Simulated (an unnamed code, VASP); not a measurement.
# Cross-check of MoS2 (armchair MoS2 ribbon N=5 bare edges) between VASP and the unnamed code

One calculation is typed for both programs; each brings its own data sets. How far apart do they land? Of the first pair: The structure shown is the start of the unnamed-code relaxation below; VASP solves that cell, so the two are compared at the walk's first step.

Program: the unnamed code. Level of theory: plane waves, with VASP 6.6.1 beside it; PBE. Results are calculated unless marked as measured.

## (1) The structure

The cell holds 15 atoms: 5 Mo and 10 S. Its edges and angles: a = 13.360 Å, b = 10.120 Å, c = 5.508 Å, α = 90.0°, β = 90.0°, γ = 90.0°. Vacuum lies along a and b. The structure's axis is c.

## (2) the unnamed code: relaxation, PBE

The unnamed code runs on its default PAW (the set named soft_2) files.

The two programs are compared at the cell with which this relaxation starts, whose forces are those of its first step.

input.yaml

```yaml
crystal:
  lattice:
    - [13.36, 0.0, 0.0]
    - [0.0, 10.12, 0.0]
    - [0.0, 0.0, 5.5079215681]
  atoms:
    - { symbol: Mo, position: [0.261976048, 0.5, 0.0], spin: 0.3 }
    - { symbol: Mo, position: [0.5, 0.5, 0.0] }
    - { symbol: Mo, position: [0.738023952, 0.5, 0.0], spin: 0.3 }
    - { symbol: S, position: [0.261976048, 0.654150198, 0.333333333] }
    - { symbol: S, position: [0.261976048, 0.345849802, 0.333333333] }
    - { symbol: S, position: [0.5, 0.654150198, 0.333333333] }
    - { symbol: S, position: [0.5, 0.345849802, 0.333333333] }
    - { symbol: S, position: [0.738023952, 0.654150198, 0.333333333] }
    - { symbol: S, position: [0.738023952, 0.345849802, 0.333333333] }
    - { symbol: Mo, position: [0.380988024, 0.5, 0.5] }
    - { symbol: Mo, position: [0.619011976, 0.5, 0.5] }
    - { symbol: S, position: [0.380988024, 0.654150198, 0.833333333] }
    - { symbol: S, position: [0.380988024, 0.345849802, 0.833333333] }
    - { symbol: S, position: [0.619011976, 0.654150198, 0.833333333] }
    - { symbol: S, position: [0.619011976, 0.345849802, 0.833333333] }
magnetization:
  spin_polarized: true
kpoints:
  mp_grid: { grid: [1, 1, 15] }
scf:
  occupations: { method: fermi_dirac, width: 0.05 }
hamiltonian:
  xc: pbe
relax:
  cell: { fix: [a, b, alpha, beta, gamma] }
  max_steps: 45
  f_tol: 0.03
```

The run is started by

```console
$ dft run input.yaml --threads 4 --pin off --max-ram 16384MiB --backend cpu --events-out ev --progress --plain --runs-dir out
```

Numbers of over 12 decimals in the logs are rounded to 6 here.

What it wrote:

```text
Engine: dft, x86_64-unknown-linux-gnu
Pseudopotentials: kind: paw
Pseudopotential: Mo, paw, valence charge 14, recommended cutoff 420 eV (normal), Mo.paw
Pseudopotential: S, paw, valence charge 6, recommended cutoff 420 eV (normal), S.paw
Functional definition: PBE
  parameter kappa = 0.804
  parameter beta = 0.066725
  exchange = pbe_x(kappa = kappa, mu = beta*pi^2/3)
  correlation = pbe_c(beta = beta)
Crystal: 15 atoms, lattice volume = 744.689 Å³
Basis set: ecut = 420 eV, 14535 PW (Γ), exchange–correlation on 180×144×80 points (8 copies of the dense FFT grid, shifted against one another)
Bands: 81, of which v1, the nominal top of the filled ones, is band 65 counted from 1 (64 counted from 0)
Symmetry: 4 space group operations
Space group: Pmm2 (ITA 25), of the structure as read, at distance tolerance 9.1e-5 Å
Magnetic group: BNS 25.57 (UNI 155), of the structure as read, at distance tolerance 9.1e-5 Å
k-points: 8 of 15 (time reversal used)
Non-local potential: Mo, projectors of the file, l = 0: 3, l = 1: 2, l = 2: 2, l = 3: 1
Non-local potential: S, projectors of the file, l = 0: 2, l = 1: 2, l = 2: 2
PAW form: soft (Blöchl's): semilocal exchange-correlation on the pseudo side does not see the compensation charge
PAW one-centre angular grid: Mo, 590 points (default); XC on 64 Gauss nodes
PAW one-centre angular grid: S, 110 points (default); XC on 64 Gauss nodes
Initial density: superposition of atomic densities (neutral atoms: chi_scale 0, normalization atom)
Starting moments: Σ|m| = 0.6 μB on 2 of 15 sites
Initial wavefunctions: pseudopotential atomic-orbital guess
Functional: x = pbe(κ = 0.804, μ = 0.219515), c = pbe(β = 0.066725)
SCF iter   1: F=—  HF=-33813.631519 eV  |F-HF|=—  |Δ(HF+E_count)|=         —  Δρ=2.84e-2 (↑2.84e-2 ↓2.74e-2)  dr2=4.17e1  dr2_m=8.78e-3  M=0.149 μB ∫|m|=0.535 μB  β_m=0.30  ethr=3.10e-3  ⟨swp⟩=8.6  Hψ=5945  notcnv=0
Mixer restart at iter 1: flushing history
preconditioner: auto → LDOS  [metal: Δε(μ)=0.079 eV  Ē_g=7.767 eV  σ=0.050 eV  W_gap=0.37  n_scr=108 (ndim 8)  ℏωp=12.9 eV  f_vac=0.523  D(μ)=2.76/eV (n_scr^D=8)]
spin=Collinear: LDOS preconditioning applied to the charge; magnetization (m = ρ↑ − ρ↓) channel mixes plain (no charge-response kernel on spin).
SCF iter   2: F=—  HF=-33806.428318 eV  |F-HF|=—  |Δ(HF+E_count)|=    7.20e0  Δρ=1.14e-2 (↑1.14e-2 ↓1.08e-2)  dr2=6.69e0  dr2_m=5.86e-3  M=0.042 μB ∫|m|=0.552 μB  β_m=0.34  ethr=3.10e-3  ⟨swp⟩=3.0  Hψ=2910  notcnv=0  defer=52
preconditioner: auto → Resta (q_TF=auto, 2.040 Å⁻¹)  ε∞=4.4  [insulator: Δε(μ)=0.248 eV  Ē_g=7.008 eV  σ=0.050 eV  W_gap=0.84  n_scr=108 (ndim 8)  ℏωp=12.9 eV  f_vac=0.531  D(μ)=1.01/eV (n_scr^D=2)  ε∞_Penn≈4.4  vacuum switching on, ρ_ref=3.6e-3 e/Å³]
spin=Collinear: Resta preconditioning applied to the charge; magnetization (m = ρ↑ − ρ↓) channel mixes plain (no charge-response kernel on spin).
SCF iter   3: F=—  HF=-33805.663447 eV  |F-HF|=—  |Δ(HF+E_count)|=   7.65e-1  Δρ=6.93e-3 (↑6.89e-3 ↓6.93e-3)  dr2=1.40e0  dr2_m=2.14e-3  M=0.079 μB ∫|m|=0.517 μB  β_m=0.39  ethr=3.10e-3  ⟨swp⟩=3.1  Hψ=2208  notcnv=0  defer=42
SCF iter   4: F=—  HF=-33805.463501 eV  |F-HF|=—  |Δ(HF+E_count)|=   2.00e-1  Δρ=3.91e-3 (↑3.82e-3 ↓3.91e-3)  dr2=4.46e-1  dr2_m=1.07e-3  M=0.068 μB ∫|m|=0.479 μB  β_m=0.51  ethr=1.08e-3  ⟨swp⟩=2.9  Hψ=1837  notcnv=0  defer=42
SCF iter   5: F=—  HF=-33805.478576 eV  |F-HF|=—  |Δ(HF+E_count)|=   1.51e-2  Δρ=2.65e-3 (↑2.65e-3 ↓2.59e-3)  dr2=4.78e-1  dr2_m=5.63e-4  M=0.041 μB ∫|m|=0.418 μB  β_m=0.42  ethr=3.43e-4  ⟨swp⟩=3.1  Hψ=2190  notcnv=0  defer=42
SCF iter   6: F=—  HF=-33805.437110 eV  |F-HF|=—  |Δ(HF+E_count)|=   4.15e-2  Δρ=7.22e-4 (↑7.20e-4 ↓7.22e-4)  dr2=1.86e-2  dr2_m=3.65e-4  M=0.048 μB ∫|m|=0.387 μB  β_m=0.53  ethr=3.43e-4  ⟨swp⟩=2.9  Hψ=1844  notcnv=0  defer=48
SCF iter   7: F=—  HF=-33805.441390 eV  |F-HF|=—  |Δ(HF+E_count)|=         —  Δρ=5.61e-4 (↑5.61e-4 ↓5.54e-4)  dr2=5.42e-3  dr2_m=1.45e-3  M=0.021 μB ∫|m|=0.247 μB  β_m=0.53  ethr=1.43e-5  ⟨swp⟩=2.0  Hψ=2164  notcnv=0  defer=48
SCF iter   8: F=—  HF=-33805.442023 eV  |F-HF|=—  |Δ(HF+E_count)|=   6.33e-4  Δρ=3.59e-4 (↑3.59e-4 ↓3.42e-4)  dr2=1.23e-3  dr2_m=7.00e-4  M=0.016 μB ∫|m|=0.194 μB  β_m=0.77  ethr=4.17e-6  ⟨swp⟩=1.9  Hψ=1791  notcnv=0  defer=48
SCF iter   9: F=—  HF=-33805.442592 eV  |F-HF|=—  |Δ(HF+E_count)|=   5.69e-4  Δρ=1.60e-4 (↑1.60e-4 ↓1.34e-4)  dr2=4.19e-4  dr2_m=1.14e-4  M=0.007 μB ∫|m|=0.092 μB  β_m=0.83  ethr=9.47e-7  ⟨swp⟩=2.5  Hψ=2616  notcnv=0  defer=48
SCF iter  10: F=—  HF=-33805.442652 eV  |F-HF|=—  |Δ(HF+E_count)|=   6.05e-5  Δρ=8.23e-5 (↑6.43e-5 ↓8.23e-5)  dr2=2.88e-5  dr2_m=3.39e-5  M=0.004 μB ∫|m|=0.052 μB  β_m=0.91  ethr=3.23e-7  ⟨swp⟩=2.0  Hψ=2024  notcnv=0  defer=48
[...]
the starting moments were not kept: the SCF closed with an absolute magnetisation of 3.6e-5 μB, where they sum to 0.6 μB in size (2 sites). That is at most 0.1 of that sum. Measured as dr2_m measures the in/out step, that magnetisation stands 5.6e-11 eV from none, at or under the dr2_threshold of 3.0e-7 eV: it is no larger than a step whose dr2_m would equal this threshold.
SCF 6 converged in 9 iterations: F = -33806.221938 eV  dr2 = 2.44e-8
[...]
SCF iter   5: F=—  HF=-33806.221630 eV  |F-HF|=—  |Δ(HF+E_count)|=  6.18e-10  Δρ=1.30e-7 (↑1.30e-7 ↓1.17e-7)  dr2=8.87e-10  dr2_m=1.89e-12  M=0.000 μB ∫|m|=0.000 μB  β_m=0.63  ethr=7.79e-12  ⟨swp⟩=1.0  Hψ=1296  notcnv=0
SCF iter   6: F=—  HF=-33806.221630 eV  |F-HF|=—  |Δ(HF+E_count)|=  1.46e-11  Δρ=9.26e-8 (↑8.56e-8 ↓9.26e-8)  dr2=5.36e-10  dr2_m=9.54e-13  M=0.000 μB ∫|m|=0.000 μB  β_m=0.50  ethr=1.00e-12  ⟨swp⟩=2.0  Hψ=1790  notcnv=0
SCF iter   7: F=—  HF=-33806.221630 eV  |F-HF|=—  |Δ(HF+E_count)|=  5.09e-11  Δρ=2.40e-8 (↑1.66e-8 ↓2.40e-8)  dr2=1.29e-11  dr2_m=5.69e-13  M=0.000 μB ∫|m|=0.000 μB  β_m=0.64  ethr=1.00e-12  ⟨swp⟩=1.0  Hψ=1296  notcnv=0
SCF iter   8: F=-33806.221630 eV  HF=-33806.221630 eV  |F-HF|=1.16e-10  |Δ(HF+E_count)|=  1.46e-11  Δρ=3.94e-8 (↑3.12e-8 ↓3.94e-8)  dr2=1.15e-10  dr2_m=1.49e-13  M=0.000 μB ∫|m|=0.000 μB  ethr=1.00e-12  ⟨swp⟩=2.8  Hψ=3652  notcnv=0
the starting moments were not kept: the SCF closed with an absolute magnetisation of 3.2e-6 μB, where they sum to 0.6 μB in size (2 sites). That is at most 0.1 of that sum. Measured as dr2_m measures the in/out step, that magnetisation stands 4.3e-13 eV from none, at or under the dr2_threshold of 1.5e-10 eV: it is no larger than a step whose dr2_m would equal this threshold.
SCF 7 converged in 8 iterations: F = -33806.221630 eV  dr2 = 1.15e-10
relax step   7: F+E_penalty+E_count = -33806.22162982 eV  Δ(F+E_penalty+E_count) = +3.082e-4 eV  max|allowed force component| = 1.062e-2 eV/Å  Δτ_max = 0.0000 Å  P = +0.017 GPa  Ω = 735.999 Å³  fix = [a, b, alpha, beta, gamma]  reactions: a +0.007, b +0.038 GPa  stress off target by 6.26e-3 GPa on what of the cell is left free  SCF on the basis re-selected at this cell (its energy is not comparable with the rows above)  (8 SCF iters)
basis re-selected at this cell: Δ(F+E_penalty+E_count) = +3.082e-4 eV, ΔP = +0.000 GPa vs the last step (what re-selecting the basis moved, of the pressure what is left beyond the Pulay correction that the steps carried, after the strain that the cell walked since its last selection, with what the two solves' SCF thresholds leave and, on support functions, any second-order correction that the steps lacked; it is no m [...]
SCF converged after 8 iterations
Magnetization: 0.0000 μB (65.0000 up, 65.0000 down)
Absolute magnetization: 0.0000 μB (∫|ρ↑−ρ↓|, with the PAW one-centre terms)
Spin contamination: 0.0000 ħ² per cell (⟨S²⟩ above its minimum at these occupations)
Per-site moments (μB) at R_I (Å): [(4.544800322160371e-7, 0.943645), (-1.502730704504768e-7, 0.994720), (4.5448003218307107e-7, 0.943645), (-9.140749206978318e-8, 0.943645), (-9.140749204195806e-8, 0.943645), (2.601388822785797e-8, 0.994720), (2.6013888295823293e-8, 0.994720), (-9.140749207870289e-8, 0.943645), (-9.140749205486863e-8, 0.943645), (-2.4022321452307633e-7, 0.977136), (-2.402232144876631e-7, 0.977136), (-1.8691519853873215e-9, 0.977136), (-1.8691519516671413e-9, 0.977136), (-1.8691519685688748e-9, 0.977136), (-1.8691519258359836e-9, 0.977136)]
Free energy (F): -33806.221630 eV
Harris-Foulkes:  -33806.221630 eV  (|F-HF|=1.16e-10)
Internal energy: -33806.215118 eV  (E = F + TS)
E sigma→0 (E₀):  -33806.218374 eV
Entropy (-TS):   -0.006512 eV (-0.434 meV/atom)
Fermi energy:    0.586687 eV
--- Per-component energies (eV) ---
  E_band       = -2065.775675
  E_kinetic    = 3268.375419
  E_local      = -34039.780627  (includes V_loc(G=0)·N_el)
  E_nonlocal   = 999.323315
  E_hartree    = 15242.731730
  E_xc         = -1882.890564
  E_vxc        = -2011.379222  (∫ρ·V_xc dr)
  E_paw        = -22008.440255  (= ΣΔE_a)
  E_vpaw       = -767.777952  (= ΣTr[D̂ρ^β])
  E_aug_tail   = 0.000216  (compensation charges beyond the density's cutoff)
  E_ewald      = 4614.465647
  E_smearing   = -0.006512  (= −TS)
  E_closure    = 0.000000  (closes the sum)
  Σ components = -33806.221630   (vs F -33806.221630, Δ=0.00e0)
--- Forces (eV/Å), atoms counted from 1 ---
  atom   1  Mo    -0.01061830    -0.00000000     0.00157132
  atom   2  Mo     0.00000000     0.00000000    -0.00787265
  atom   3  Mo     0.01061830    -0.00000000     0.00157132
  atom   4  S      0.00224014    -0.00280780    -0.00229407
  atom   5  S      0.00224014     0.00280780    -0.00229407
  atom   6  S      0.00000000     0.00050337    -0.00126876
  atom   7  S      0.00000000    -0.00050337    -0.00126876
  atom   8  S     -0.00224014    -0.00280780    -0.00229407
  atom   9  S     -0.00224014     0.00280780    -0.00229407
  atom  10  Mo     0.00105412    -0.00000000     0.00076406
  atom  11  Mo    -0.00105412    -0.00000000     0.00076406
  atom  12  S      0.00534624    -0.00079155     0.00372711
  atom  13  S      0.00534624     0.00079155     0.00372711
  atom  14  S     -0.00534624    -0.00079155     0.00372711
  atom  15  S     -0.00534624     0.00079155     0.00372711
  max |Σ_I F_I| component: 7.25e-6 eV/Å
--- Stress (GPa, compression-positive) ---
        0.007237      -0.000000      -0.000000
       -0.000000       0.037921       0.000000
       -0.000000       0.000000       0.006264
  P = ⅓ Tr σ = 0.0171 GPa (0.171 kbar)
--- Relaxed structure (6 steps of the walk, 6 accepted, 1 SCFs on fresh bases) ---
  F+E_penalty+E_count = -33806.22162982 eV   max|allowed force component| = 1.062e-2 eV/Å   (the final SCF, on the basis selected at the relaxed cell)
  cell:  # Å, volume = 735.9993 Å³
    - [13.36, 0, 0]
    - [0, 10.12, 0]
    - [0, 0, 5.443653]
  atoms:
    - { symbol: Mo, position: [0.275268, 0.5, 0.021891] }
    - { symbol: Mo, position: [0.5, 0.5, -0.011638] }
    - { symbol: Mo, position: [0.724732, 0.5, 0.021891] }
    - { symbol: S, position: [0.255151, 0.653949, 0.325622] }
    - { symbol: S, position: [0.255151, 0.346051, 0.325622] }
    - { symbol: S, position: [0.5, 0.648260, 0.335155] }
    - { symbol: S, position: [0.5, 0.351740, 0.335155] }
    - { symbol: S, position: [0.744849, 0.653949, 0.325622] }
    - { symbol: S, position: [0.744849, 0.346051, 0.325622] }
    - { symbol: Mo, position: [0.374103, 0.5, 0.508371] }
    - { symbol: Mo, position: [0.625897, 0.5, 0.508371] }
    - { symbol: S, position: [0.381337, 0.658601, 0.827913] }
    - { symbol: S, position: [0.381337, 0.341399, 0.827913] }
    - { symbol: S, position: [0.618663, 0.658601, 0.827913] }
    - { symbol: S, position: [0.618663, 0.341399, 0.827913] }
```

Run time: 2.5 min. Hardware: 4 threads of AMD EPYC 9R14 (Zen 4), shared host; peak memory 1.9 GiB.

[end of part 1 of 2]

[Lines on the potential files, build, host, timing and source positions are cut from VASP's logs without a mark.]

[Logs are printed without paths, hosts, clocks, repeated set-up lines and the standing remarks that a program may print on its own settings, such as how far it seeks lower states.]

[Hosts, paths, dates, database ids (printed as entryN), source tags and the programs' standing remarks are cut or masked in the printed files.]

[VASP runs that did not converge can be left out without a line of their own.]
